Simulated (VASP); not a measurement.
Level of theory: PBE GGA, VASP's PBE PAW potentials (set 64) (plane waves; VASP).

Input for VASP

File POSCAR:
```
GaSi62
1
   10.9370747000     0.0000000000     0.0000000000
    0.0000000000    10.9370747000     0.0000000000
    0.0000000000     0.0000000000    10.9370747000
Si Ga
62 1
Direct
  0.5014514309   0.0002946044   0.9998211801
  0.6232098961   0.1278440656   0.1276503537
  0.7494196708   0.2509188418   0.0017468655
  0.8717810304   0.3771889092   0.1282209649
  0.7492084142   0.0016508390   0.2508453738
  0.8723246326   0.1278031925   0.3768086912
  0.0001559111   0.9999435517   0.9998195226
  0.1242342998   0.1257917332   0.1257179169
  0.2502593703   0.2499284614   0.0005868610
  0.3757608575   0.3751140239   0.1257831482
  0.5005052631   0.4997405867   0.0002540104
  0.6253806794   0.6235929448   0.1264248909
  0.7502333549   0.7495517547   0.0010153501
  0.8741582422   0.8760350351   0.1256323955
  0.2500098661   0.0003581183   0.2499038753
  0.3756456255   0.1257865707   0.3747136476
  0.5013033280   0.2545144795   0.2543713677
  0.7434536975   0.4964369958   0.2564405879
  0.8733714546   0.6234993383   0.3746224318
  0.5004580124   0.0004820511   0.4994687644
  0.6253797296   0.1259123751   0.6240436807
  0.7453017164   0.2547641683   0.4981350336
  0.8739857967   0.3749479046   0.6239160683
  0.7500658622   0.0003991511   0.7499208925
  0.8741378687   0.1257377595   0.8758033279
  0.9997508411   0.4986835154   0.0001330985
  0.1229841693   0.6250450875   0.1234437510
  0.2504011947   0.7497247155   0.9994729740
  0.3751991230   0.8770642714   0.1233029643
  0.9982821051   0.2508013870   0.2505501497
  0.1248009862   0.3749523680   0.3748788235
  0.2477105678   0.5001388467   0.2472341738
  0.3750290528   0.6251250440   0.3665184652
  0.5000689577   0.7521257058   0.2469256366
  0.6249644864   0.8750059814   0.3749100149
  0.0001149221   0.0002386045   0.4986005233
  0.1233476631   0.1236052638   0.6250417814
  0.2481254385   0.2473975686   0.5000547590
  0.3754393911   0.3671928701   0.6244489971
  0.6333114210   0.6251016582   0.6247934571
  0.7529697814   0.7520879273   0.4999379033
  0.8766109338   0.8769867685   0.6247859583
  0.2502639237   0.9994180788   0.7497811112
  0.3750294192   0.1237178350   0.8764983317
  0.5000706400   0.2474024807   0.7516503745
  0.6250340708   0.3749465482   0.8751183738
  0.7526764157   0.4999663187   0.7519289897
  0.8763431659   0.6248709613   0.8767099705
  0.9986864347   0.7494890496   0.2497137771
  0.1254382419   0.8738352202   0.3745094394
  0.9996971756   0.4997293776   0.4994773799
  0.1259827157   0.6240848199   0.6239854774
  0.2522222985   0.7478947577   0.4983466249
  0.3759978288   0.8743409888   0.6239863793
  0.9991252096   0.2498494044   0.7496405235
  0.1255481221   0.3744312827   0.8741829832
  0.2520307702   0.4982815201   0.7477996943
  0.3759310735   0.6240502000   0.8739849221
  0.5016000740   0.7478813837   0.7477020071
  0.6254327519   0.8739182623   0.8743986987
  0.0005218648   0.7496575579   0.7495756453
  0.1253456025   0.8745186146   0.8745953046
  0.4986731547   0.5021482975   0.5011543585
```

**KPOINTS**
```
Automatic mesh
0
Gamma
1 1 1
0 0 0
```

**INCAR**
```
SYSTEM=GaSi62
PREC=Normal; ENCUT=400; LREAL=Auto
LASPH=.True.; ISYM=0; NELECT=252.0
EDIFF=1E-6; NELM=100; NELMIN=4
ALGO=Fast; LMAXMIX=4
ISMEAR=0; SIGMA=0.05
GGA=PE
ISPIN=2; MAGMOM=63*0.0317; NUPDOWN=2
LWAVE=.True.; LCHARG=.False.; LORBIT=11
LHYPERFINE=.True.
```

POTCAR, in this order: Si Ga (PBE.64 set). Program: vasp_gam. Read from the step before: WAVECAR.

The run wrote:

### OUTCAR
```
 ion  position               nearest neighbor table
   1  0.501  0.000  1.000-  29 2.36  44 2.36  60 2.37   2 2.38
   2  0.623  0.128  0.128-   3 2.37  17 2.37   5 2.37   1 2.38
   3  0.749  0.251  0.002-  46 2.37   4 2.37   2 2.37  25 2.37
   4  0.872  0.377  0.128-   3 2.37  30 2.37  18 2.37  26 2.38
   5  0.749  0.002  0.251-  35 2.37   6 2.37   2 2.37  14 2.37
   6  0.872  0.128  0.377-  30 2.37   5 2.37  22 2.37  36 2.38
   7  0.000  1.000  1.000-  14 2.37   8 2.37  25 2.37  62 2.37
   8  0.124  0.126  0.126-   9 2.37  15 2.37  30 2.37   7 2.37
   9  0.250  0.250  0.001-  44 2.37   8 2.37  56 2.37  10 2.37
  10  0.376  0.375  0.126-  32 2.37  17 2.37  11 2.37   9 2.37
  11  0.501  0.500  0.000-  46 2.36  10 2.37  12 2.37  58 2.37
  12  0.625  0.624  0.126-  34 2.36  11 2.37  18 2.37  13 2.38
  13  0.750  0.750  0.001-  14 2.37  48 2.37  60 2.37  12 2.38
  14  0.874  0.876  0.126-  13 2.37  49 2.37   7 2.37   5 2.37
  15  0.250  0.000  0.250-  29 2.37   8 2.37  50 2.37  16 2.37
  16  0.376  0.126  0.375-  38 2.37  17 2.37  20 2.37  15 2.37
  17  0.501  0.255  0.254-  10 2.37  16 2.37   2 2.37
  18  0.743  0.496  0.256-  19 2.37  12 2.37   4 2.37
  19  0.873  0.623  0.375-  41 2.36  51 2.37  18 2.37  49 2.38
  20  0.500  0.000  0.499-  35 2.37  16 2.37  21 2.37  54 2.37
  21  0.625  0.126  0.624-  45 2.36  22 2.37  20 2.37  24 2.37
  22  0.745  0.255  0.498-  23 2.37  21 2.37   6 2.37
  23  0.874  0.375  0.624-  47 2.36  22 2.37  51 2.37  55 2.37
  24  0.750  0.000  0.750-  42 2.37  25 2.37  60 2.37  21 2.37
  25  0.874  0.126  0.876-  55 2.37  24 2.37   7 2.37   3 2.37
  26  1.000  0.499  0.000-  27 2.35  48 2.36  56 2.37   4 2.38
  27  0.123  0.625  0.123-  26 2.35  32 2.36  49 2.37  28 2.37
  28  0.250  0.750  0.999-  62 2.37  29 2.37  27 2.37  58 2.38
  29  0.375  0.877  0.123-   1 2.36  34 2.36  15 2.37  28 2.37
  30  0.998  0.251  0.251-  31 2.37   6 2.37   4 2.37   8 2.37
  31  0.125  0.375  0.375-  51 2.36  30 2.37  32 2.37  38 2.37
  32  0.248  0.500  0.247-  33 2.35  27 2.36  10 2.37  31 2.37
  33  0.375  0.625  0.367-  32 2.35  34 2.35  53 2.38  63 2.41
  34  0.500  0.752  0.247-  33 2.35  29 2.36  12 2.36  35 2.37
  35  0.625  0.875  0.375-  20 2.37   5 2.37  34 2.37  41 2.37
  36  0.000  0.000  0.499-  42 2.36  37 2.36  50 2.37   6 2.38
  37  0.123  0.124  0.625-  36 2.36  38 2.36  55 2.37  43 2.37
  38  0.248  0.247  0.500-  39 2.35  37 2.36  16 2.37  31 2.37
  39  0.375  0.367  0.624-  38 2.35  45 2.35  57 2.39  63 2.41
...
```

**OSZICAR**
```
       N       E                     dE             d eps       ncg     rms          rms(c)
DAV:   1    -0.324322832326E+03   -0.32432E+03   -0.17664E-05   840   0.911E-03    0.347E-03
RMM:   2    -0.324322832003E+03    0.32308E-06   -0.20121E-06   416   0.251E-03    0.165E-03
RMM:   3    -0.324322831990E+03    0.13682E-07   -0.73823E-07   426   0.135E-03    0.969E-04
RMM:   4    -0.324322831997E+03   -0.76179E-08   -0.15805E-07   316   0.709E-04
   1 F= -.32432283E+03 E0= -.32432253E+03  d E =-.606433E-03  mag=     2.0000
```

**OUTCAR**
```
------------------------ aborting loop because EDIFF is reached ----------------------------------------
  FORCE on cell =-STRESS in cart. coord.  units (eV):
  Direction    XX          YY          ZZ          XY          YZ          ZX
  --------------------------------------------------------------------------------------
  Total       12.8911642     12.9838488     12.8906685      2.4172523     -2.3386554      2.5895203
  in kB       15.7869847     15.9004896     15.7863776      2.9602544     -2.8640017      3.1712200
  external PRESSURE =      15.8246173 kB  Pullay stress =       0.0000000 kB
  volume of cell :     1308.29
      direct lattice vectors                 reciprocal lattice vectors
    10.937074700  0.000000000  0.000000000     0.091432127  0.000000000  0.000000000
     0.000000000 10.937074700  0.000000000     0.000000000  0.091432127  0.000000000
     0.000000000  0.000000000 10.937074700     0.000000000  0.000000000  0.091432127
 POSITION                                       TOTAL-FORCE (eV/Angst)
 -----------------------------------------------------------------------------------
      5.48441      0.00322     10.93512        -0.015521      0.000588     -0.001259
      6.81609      1.39824      1.39612        -0.020689      0.002869      0.014439
      8.19646      2.74432      0.01911        -0.012727      0.006248     -0.003610
      9.53473      4.12534      1.40236        -0.004942      0.019554      0.008571
      8.19415      0.01806      2.74351        -0.012712      0.008488     -0.000939
      9.54068      1.39779      4.12118        -0.011529      0.005862      0.021216
      0.00171     10.93646     10.93510         0.006457      0.006921     -0.009017
      1.35876      1.37579      1.37499        -0.026155     -0.008880      0.000491
      2.73711      2.73349      0.00642         0.001066     -0.013800     -0.010297
      4.10972      4.10265      1.37570        -0.005694     -0.005087      0.006438
      5.47406      5.46570      0.00278         0.007697     -0.003365     -0.002516
      6.83984      6.82028      1.38272         0.003878      0.000597      0.004043
      8.20536      8.19790      0.01110         0.005890     -0.007888     -0.015772
      9.56073      9.58126      1.37405         0.003510      0.026402      0.011548
      2.73438      0.00392      2.73322         0.000935     -0.003807     -0.020354
      4.10846      1.37574      4.09827         0.000568      0.007112      0.004829
      5.48279      2.78364      2.78208        -0.001467      0.016493      0.016206
      8.13121      5.42957      2.80471        -0.003184      0.013352      0.000726
      9.55213      6.81926      4.09727         0.002275      0.002582     -0.002038
      5.47355      0.00527      5.46273         0.009348     -0.007898     -0.004983
      6.83982      1.37711      6.82521        -0.004610      0.000180      0.002148
      8.15142      2.78637      5.44814        -0.009358      0.013064      0.000244
      9.55885      4.10083      6.82382         0.001140     -0.002759      0.002564
      8.20353      0.00437      8.20194         0.016651     -0.001918     -0.008612
      9.56051      1.37520      9.57873         0.003002     -0.002215      0.029103
     10.93435      5.45414      0.00146         0.000144      0.009632     -0.006220
      1.34509      6.83616      1.35011         0.021273     -0.006184      0.003856
      2.73866      8.19980     10.93131         0.007063     -0.010191     -0.019863
      4.10358      9.59252      1.34857         0.002628     -0.011882      0.007402
     10.91829      2.74303      2.74029        -0.002872      0.011015      0.009267
      1.36496      4.10088      4.10008         0.005265     -0.000378      0.015792
      2.70923      5.47006      2.70402         0.014818     -0.006407     -0.004195
      4.10172      6.83704      4.00864        -0.006462      0.008956      0.002070
      5.46929      8.22606      2.70064        -0.003354     -0.014963      0.000654
      6.83528      9.57001      4.10042         0.002290      0.011182      0.011890
      0.00126      0.00261      5.45323         0.000438     -0.003895      0.009311
      1.34906      1.35188      6.83613         0.004789      0.002417     -0.010094
      2.71377      2.70581      5.46914         0.001777     -0.003427     -0.013662
      4.10621      4.01602      6.82965        -0.010758      0.009352      0.011930
      6.92657      6.83678      6.83341        -0.000827      0.002358      0.010276
      8.23529      8.22564      5.46786        -0.005167     -0.007883     -0.008808
      9.58756      9.59167      6.83333        -0.001986     -0.011371      0.002429
      2.73716     10.93071      8.20041         0.011240     -0.017049     -0.017911
      4.10172      1.35311      9.58633         0.013029     -0.004615      0.002777
      5.46931      2.70586      8.22086         0.000872     -0.004040     -0.004173
      6.83604      4.10082      9.57124        -0.005334      0.001823     -0.006102
      8.23208      5.46817      8.22390        -0.005229     -0.000018     -0.004584
      9.58463      6.83426      9.58864         0.008330      0.000003     -0.004989
     10.92271      8.19722      2.73114         0.015510     -0.001894     -0.011679
      1.37193      9.55720      4.09604        -0.009346      0.015982     -0.010771
     10.93376      5.46558      5.46282        -0.001379     -0.005716     -0.012401
      1.37788      6.82566      6.82458         0.010331     -0.010751     -0.004538
      2.75857      8.17978      5.45045        -0.010323      0.017149      0.003727
      4.11232      9.56273      6.82459         0.004487     -0.020704     -0.011660
     10.92751      2.73262      8.19887         0.006196     -0.017896     -0.006008
      1.37313      4.09518      9.56100        -0.008842     -0.001209      0.013243
      2.75648      5.44974      8.17874        -0.003078     -0.002947      0.011458
      4.11159      6.82528      9.55884         0.002428     -0.009921     -0.014238
      5.48604      8.17963      8.17767        -0.006693      0.013358      0.015619
      6.84040      9.55811      9.56336         0.006035      0.011820      0.010624
      0.00571      8.19906      8.19816         0.013656     -0.009873     -0.011920
      1.37091      9.56468      9.56551        -0.010741      0.006155      0.010482
      5.45403      5.49203      5.48116         0.005960     -0.010687     -0.012162
 -----------------------------------------------------------------------------------
    total drift:                                0.007442     -0.021455     -0.007035
  FREE ENERGIE OF THE ION-ELECTRON SYSTEM (eV)
  ---------------------------------------------------
  free  energy   TOTEN  =      -324.3228319973 eV

  energy  without entropy=     -324.3222255644  energy(sigma->0) =     -324.32252878

 total charge

# of ion       s       p       d       tot
------------------------------------------
    1        0.744   0.942   0.000   1.686
    2        0.741   0.935   0.000   1.676
    3        0.740   0.947   0.000   1.687
    4        0.741   0.933   0.000   1.674
    5        0.740   0.947   0.000   1.687
    6        0.741   0.935   0.000   1.676
    7        0.740   0.943   0.000   1.683
    8        0.738   0.946   0.000   1.685
    9        0.744   0.939   0.000   1.683
   10        0.740   0.942   0.000   1.682
   11        0.739   0.949   0.000   1.688
   12        0.740   0.941   0.000   1.681
   13        0.744   0.939   0.000   1.683
   14        0.738   0.947   0.000   1.685
   15        0.744   0.939   0.000   1.682
   16        0.740   0.942   0.000   1.682
   17        0.788   0.857   0.000   1.645
   18        0.790   0.853   0.000   1.643
   19        0.740   0.941   0.000   1.681
   20        0.739   0.949   0.000   1.688
   21        0.740   0.942   0.000   1.681
...
```
(Selected blocks of OUTCAR.)

NUPDOWN=2 holds the cell in a triplet, so this run doesn't show whether a singlet lies lower.  The cell is charged, with a uniform compensating background; the energy and pressure are not corrected for this.  The supercell is sampled at Γ alone, which is coarse: total energies, pressure and levels can be off, energies of defects by several tenths of an eV.

The cell is a supercell with a defect, built from Si (diamond): Ga_Si-vac_Si, charge -1.
